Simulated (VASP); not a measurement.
ZnAs2C:

```xyz
4
Lattice="3.5923 0.0000 0.0000 -1.7961 3.1110 0.0000 0.0000 0.0000 6.1810" Properties=species:S:1:pos:R:3 pbc="T T T"
Zn    0.0000    2.0740    0.0414
C     1.7961    1.0370    3.1784
As    0.0000    2.0740    2.4606
As    1.7961    1.0370    5.1363
```

The cell was built by a generator and needn't be a form met in nature.

Base run:

- Program: VASP 6.6.1
- Functional: r2SCAN
- Potentials or basis: VASP PAW PBE potentials, release 64 (Zn, C, As)
- Cutoff: 520 eV
- k mesh: 12 × 12 × 4
- Occupations: fermi-dirac, width 0.02 eV
- Spin: no spin polarisation

Its results: band gap on the k mesh none (metal or under the smearing width); pressure 0.2 GPa; largest force 0.023 eV/Å.

Question: The run is repeated on the same cell with these changes: functional from r2SCAN to PBE. What comes out?

Answer: Band gap on the k mesh none (metal or under the smearing width); pressure 3.1 GPa; largest force 0.221 eV/Å.

Caveats: the PAW data sets were made with another functional, which shifts forces and pressure a little (some runs).

Wall-clock times with 4 atoms in the input: PBE single point, 50 s; r2SCAN single point, 3.2 min. They ran on one MPI rank of Intel Xeon Platinum 8488C (Sapphire Rapids). Launch command: `mpirun -np 1 vasp_std > vasp.out`. The times give a sense of scale, and aren't a controlled comparison. The hosts were shared with other jobs.
